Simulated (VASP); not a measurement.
# HfTaN3 (P1) in VASP: relaxation of cell and atoms with PBE

Aim: the relaxation of cell and atoms of HfTaN3 with PBE.

Everything below comes from runs of VASP 6.6.1. Logs are shortened: lines on timing, memory, paths and dates and some standing lists are left out, and cuts for length are marked.

## 1. The structure

The typed cell holds 10 atoms: a = 5.856 Å, b = 5.820 Å, c = 5.793 Å, α = 54.29°, β = 55.99°, γ = 55.68°.

The cell was built by a generator and needn't be a form met in nature.

## 2. Relaxation of cell and atoms, PBE

File INCAR:

```
PREC = Normal
ENCUT = 520
EDIFF = 1E-5
ISMEAR = 0
SIGMA = 0.05
LREAL = Auto
LASPH = True
NELM = 80
ALGO = Fast
ISIF = 3
LWAVE = False
LCHARG = False
GGA = PE
IBRION = 2
NSW = 110
EDIFFG = -0.03
ISYM = 0
KPAR = 2
```

File KPOINTS:

```
Automatic mesh
0
Gamma
  4 4 4
```

File POSCAR:

```
HfTaN3
1.0
    2.7450059000      1.6110661800      4.9152419900
   -2.7065239400      1.5133057700      4.9252618100
   -0.0654220300     -3.0794694300      4.9057887700
Hf Ta N
2 2 6
Direct
    0.7033971800      0.7171364400      0.7259017900
    0.2301654000      0.2028086700      0.2008479300
    0.5048706200      0.4980041800      0.5014060300
    0.9982794000      0.0047427000      0.9893197500
    0.7850074700      0.4018102700      0.1268341700
    0.1176596100      0.8188050600      0.3900729700
    0.4009737200      0.1224504600      0.7961564900
    0.8801370600      0.3008467900      0.6390579400
    0.6090365200      0.9037046500      0.3169264300
    0.2957819600      0.6316698000      0.8817960100
```

Potentials or basis: VASP PAW PBE potentials, release 64 (Hf_pv, Ta_pv, N).

Launch:

```bash
$ cat potpaw_PBE.64/Hf_pv/POTCAR potpaw_PBE.64/Ta_pv/POTCAR potpaw_PBE.64/N/POTCAR > POTCAR
$ mpirun -np 2 vasp_std > vasp.out
```

OUTCAR:

```text
PREC = Normal
   ENCUT = 520
   EDIFF = 1E-5
   ISMEAR = 0
   LREAL = Auto
   LASPH = True
   NELM = 80
   ISIF = 3
   GGA = PE
   IBRION = 2
   NSW = 110
   EDIFFG = -0.03
   ISYM = 0

 ion  position               nearest neighbor table
   1  0.703  0.717  0.726-   5 2.07   7 2.11   9 2.21   6 2.24  10 2.27   8 2.28   3 3.16   4 3.16
                             4 3.21   4 3.27   3 3.51   3 3.54   3 3.70   2 3.87
   2  0.230  0.203  0.201-   9 2.09   6 2.15  10 2.17   7 2.20   8 2.35   5 2.36   3 3.11   3 3.13
                             4 3.15   3 3.32   4 3.56   4 3.57   4 3.63   1 3.87
   3  0.505  0.498  0.501-   7 2.01   5 2.03   6 2.12   8 2.20  10 2.21   9 2.24   2 3.11   2 3.13
                             1 3.16   2 3.32   1 3.51   1 3.54   1 3.70
   4  0.998  0.005  0.989-   8 1.93  10 2.06   9 2.12   6 2.25   7 2.29   5 2.31   2 3.15   1 3.16
                             1 3.21   1 3.27   2 3.56   2 3.57   2 3.63
   5  0.785  0.402  0.127-   3 2.03   1 2.07   4 2.31   2 2.36
   6  0.118  0.819  0.390-   3 2.12   2 2.15   1 2.24   4 2.25
   7  0.401  0.122  0.796-   3 2.01   1 2.11   2 2.20   4 2.29
   8  0.880  0.301  0.639-   4 1.93   3 2.20   1 2.28   2 2.35
   9  0.609  0.904  0.317-   2 2.09   4 2.12   1 2.21   3 2.24
  10  0.296  0.632  0.882-   4 2.06   2 2.17   3 2.21   1 2.27

IMPORTANT INFORMATION: All symmetrisations will be switched off!
NOSYMM: (Re-)initialisation of all symmetry stuff for point group C_1.

----------------------------------------------------------------------------------------

                                     Primitive cell

  volume of cell :     124.3384

  direct lattice vectors                    reciprocal lattice vectors
     2.745005900  1.611066180  4.915241990     0.181690925  0.104194829  0.067828314
    -2.706523940  1.513305770  4.925261810    -0.185299917  0.110890832  0.067137467
    -0.065422030 -3.079469430  4.905788770     0.003994412 -0.215726609  0.068477841

  length of vectors
     5.855783077  5.820100522  5.792596608     0.220156387  0.226142158  0.226369477

  position of ions in fractional coordinates (direct lattice)
     0.703397180  0.717136440  0.725901790
     0.230165400  0.202808670  0.200847930
     0.504870620  0.498004180  0.501406030
     0.998279400  0.004742700  0.989319750
     0.785007470  0.401810270  0.126834170
     0.117659610  0.818805060  0.390072970
     0.400973720  0.122450460  0.796156490
     0.880137060  0.300846790  0.639057940
     0.609036520  0.903704650  0.316926430
     0.295781960  0.631669800  0.881796010

  ion indices of the primitive-cell ions
   primitive index   ion index
                 1           1
                 2           2
[... 106 lines left out ...]
   LHFCALC =     F    Hartree Fock is set to
   AEXX    =    0.0000 exact exchange contribution
   IVDW    =     0    specifies the selected vdW correction
   LEPSILON=     F    determine dielectric tensor
   LRPA    =     F    only Hartree local field effects (RPA)
 conjugate gradient relaxation of ions
 non-spin polarized calculation
 RMM-DIIS sequential band-by-band and
 Gauss-broadening in eV      SIGMA  =   0.05
  energy-cutoff  :      520.00
  volume of cell :      124.34
 maximum number of plane-waves:      3374
   NGX = 21   NGY = 21   NGZ = 21

--------------------------------------- Ionic step        1  -------------------------------------------

 number of electron      71.9999999 magnetization

 Free energy of the ion-electron system (eV)
  ---------------------------------------------------
  ext. energy  EPLUGINS =         0.00000000
  ---------------------------------------------------
  free energy    TOTEN  =      -105.84965426 eV

  energy without entropy =     -105.84965426  energy(sigma->0) =     -105.84965426

------------------------ aborting loop because EDIFF is reached ----------------------------------------

  FORCE on cell =-STRESS in cart. coord.  units (eV):
  Direction    XX          YY          ZZ          XY          YZ          ZX
  --------------------------------------------------------------------------------------
  -------------------------------------------------------------------------------------
  Total       -3.6975625      0.4009456     -4.4117976     -5.6280200     -2.3312340     -0.1709011
  in kB      -47.6453992      5.1664345    -56.8487640    -72.5205484    -30.0394042     -2.2021679
  external PRESSURE =     -33.1092429 kB  Pullay stress =       0.0000000 kB
[... 113 lines left out ...]
  FREE ENERGIE OF THE ION-ELECTRON SYSTEM (eV)
  ---------------------------------------------------
  free  energy   TOTEN  =      -106.3419684051 eV

  energy  without entropy=     -106.3419684051  energy(sigma->0) =     -106.34196841

[... ionic steps 4 to 19 ...]

--------------------------------------- Ionic step       20  -------------------------------------------

 number of electron      72.0000004 magnetization

------------------------ aborting loop because EDIFF is reached ----------------------------------------
[... 83 lines left out ...]
--------------------------------------- Ionic step       22  -------------------------------------------

 number of electron      72.0000003 magnetization

 Free energy of the ion-electron system (eV)
  ---------------------------------------------------
  ext. energy  EPLUGINS =         0.00000000
  ---------------------------------------------------
  free energy    TOTEN  =      -106.46779913 eV

  energy without entropy =     -106.46779913  energy(sigma->0) =     -106.46779913

 E-fermi :   4.5755     XC(G=0): -11.7977

 val. band max:        4.3236264859   @ k =   0.0000  -0.0000   0.5000
 cond. band min:       6.1391516853   @ k =  -0.2500   0.2500   0.0000
 fundamental gap:      1.8155251994
 Fermi energy:         4.5755066384

 k-point     1 :       0.0000    0.0000    0.0000
  band No.  band energies     occupation
      1     -29.8315      2.00000
      2     -29.8314      2.00000
      3     -29.8205      2.00000
      4     -29.7895      2.00000
      5     -29.7891      2.00000
      6     -29.7661      2.00000
[... 1093 lines left out ...]
     42       8.7085      0.00000
     43       8.8717      0.00000

 [... further k-points ...]

------------------------ aborting loop because EDIFF is reached ----------------------------------------

  FORCE on cell =-STRESS in cart. coord.  units (eV):
  Direction    XX          YY          ZZ          XY          YZ          ZX
  --------------------------------------------------------------------------------------
  -------------------------------------------------------------------------------------
  Total       -0.0185619     -0.0484584     -0.0304168     -0.0215498     -0.0010583      0.0433789
  in kB       -0.2441403     -0.6373622     -0.4000655     -0.2834393     -0.0139193      0.5705530
  external PRESSURE =      -0.4271893 kB  Pullay stress =       0.0000000 kB
[... 25 lines left out ...]
  FREE ENERGIE OF THE ION-ELECTRON SYSTEM (eV)
  ---------------------------------------------------
  free  energy   TOTEN  =      -106.4677991329 eV

  energy  without entropy=     -106.4677991329  energy(sigma->0) =     -106.46779913

 reached required accuracy - stopping structural energy minimisation
```

CONTCAR:

```text
HfTaN3
   1.00000000000000
     2.6948000905652569    1.5567278591523979    4.8338219564191736
    -2.6992549358408930    1.5556251628926387    4.8370080704626117
    -0.0034978479863488   -3.1141291700602669    4.8353909684211249
  Hf              Ta              N
     2     2     6
Direct
     0.7108746674447670    0.7181860091413369    0.7148562566002319
     0.2109721478264343    0.2178567263323003    0.2149347430101732
     0.4954797921627525    0.5025898695726910    0.4990536743794837
     0.9953713143559814    0.0024625763395656    0.9991549709615380
     0.7881518113195303    0.4018036996722353    0.1289666614546736
     0.1244476851021808    0.7962928994788048    0.3986418855420218
     0.3937425652300688    0.1324076356019977    0.7926697479563547
     0.8936573722702283    0.2962726365725076    0.6288812531911051
     0.6245615531229967    0.9016824401156858    0.2926984999215079
     0.2880500311650553    0.6324245271728831    0.8984618169829188

  0.00000000E+00  0.00000000E+00  0.00000000E+00
  0.00000000E+00  0.00000000E+00  0.00000000E+00
  0.00000000E+00  0.00000000E+00  0.00000000E+00
  0.00000000E+00  0.00000000E+00  0.00000000E+00
  0.00000000E+00  0.00000000E+00  0.00000000E+00
  0.00000000E+00  0.00000000E+00  0.00000000E+00
  0.00000000E+00  0.00000000E+00  0.00000000E+00
  0.00000000E+00  0.00000000E+00  0.00000000E+00
  0.00000000E+00  0.00000000E+00  0.00000000E+00
  0.00000000E+00  0.00000000E+00  0.00000000E+00
```

Run time: 8.3 min. Hardware: 2 MPI ranks of Intel Xeon Platinum 8488C (Sapphire Rapids), shared host; peak memory 0.27 GiB.

Results:

```yaml
Free_energy: -106.4678 eV
Relaxed_volume: 12.18 Å³/atom
Relaxed_cell: a = 5.749 Å, b = 5.753 Å, c = 5.751 Å, α = 55.90°, β = 55.94°, γ = 55.93°
Space_group_after_relaxing_to_0.05_Å: R3c (No. 161)
Energy_gained_by_relaxing: 61.8 meV/atom
Ionic_steps: 22
Pressure_after_relaxing: 0.0 GPa
Largest_force_after_relaxing: 0.017 eV/Å
Band_gap_on_the_k_mesh: 1.82 eV, indirect (least direct gap 1.82 eV)
```

Forces in eV/Å, atoms in the order of the input:
```
Hf  -0.004 -0.001 -0.002
Hf  -0.014  0.001  0.002
Ta   0.011 -0.006 -0.004
Ta   0.001  0.001 -0.001
N   -0.001 -0.009 -0.002
N   -0.006  0.012 -0.010
N    0.006 -0.002 -0.001
N    0.006  0.001  0.005
N    0.008  0.003  0.011
N   -0.006 -0.001  0.003
```

Step by step:
| step | energy change (eV) | largest force (eV/Å) | pressure (GPa) | volume (Å³) |
| --- | --- | --- | --- | --- |
| 1 | 0.0000 | 1.8478 | -3.31 | 124.34 |
| 2 | -0.3761 | 1.8763 | 6.19 | 119.65 |
| 3 | -0.4923 | 0.9472 | 2.00 | 121.14 |
| 4 | -0.5845 | 0.3455 | -2.11 | 122.99 |
| 5 | -0.5857 | 0.3288 | -1.74 | 122.79 |
| 6 | -0.5975 | 0.3039 | 1.98 | 121.07 |
| 7 | -0.6028 | 0.2382 | 0.61 | 121.67 |
| 8 | -0.6104 | 0.1198 | -0.19 | 121.96 |
| 9 | -0.6106 | 0.1330 | -0.31 | 122.00 |
| 10 | -0.6138 | 0.0813 | 0.11 | 121.76 |
| 11 | -0.6138 | 0.0827 | 0.18 | 121.74 |
| 12 | -0.6151 | 0.0680 | -0.11 | 121.87 |
| 13 | -0.6153 | 0.0710 | -0.26 | 121.93 |
| 14 | -0.6163 | 0.0537 | 0.05 | 121.76 |
| 15 | -0.6164 | 0.0585 | 0.20 | 121.70 |
| 16 | -0.6171 | 0.0395 | 0.02 | 121.80 |
| 17 | -0.6172 | 0.0483 | -0.10 | 121.84 |
| 18 | -0.6177 | 0.0301 | 0.00 | 121.78 |
| 19 | -0.6177 | 0.0410 | 0.06 | 121.75 |
| 20 | -0.6180 | 0.0334 | 0.04 | 121.77 |
| 21 | -0.6180 | 0.0366 | 0.02 | 121.78 |
| 22 | -0.6181 | 0.0168 | -0.04 | 121.81 |

Final structure:
```xyz
10
Lattice="2.6948 1.5567 4.8338 -2.6993 1.5556 4.8370 -0.0035 -3.1141 4.8354" Properties=species:S:1:pos:R:3 pbc="T T T"
Hf   -0.0254   -0.0023   10.3667
Hf   -0.0203   -0.0020    3.1129
Ta   -0.0231   -0.0009    7.2392
Ta    2.6722   -1.5581    9.6547
N     1.0389    1.4504    6.3769
N    -1.8154    0.1910    6.3808
N     0.7009   -1.6495    6.3766
N     1.6063   -0.1063    8.7937
N    -0.7518    1.4635    8.7958
N    -0.9340   -1.3657    8.7958
```

Caveat: spin-orbit coupling is left out, which moves the levels of the heavy elements.
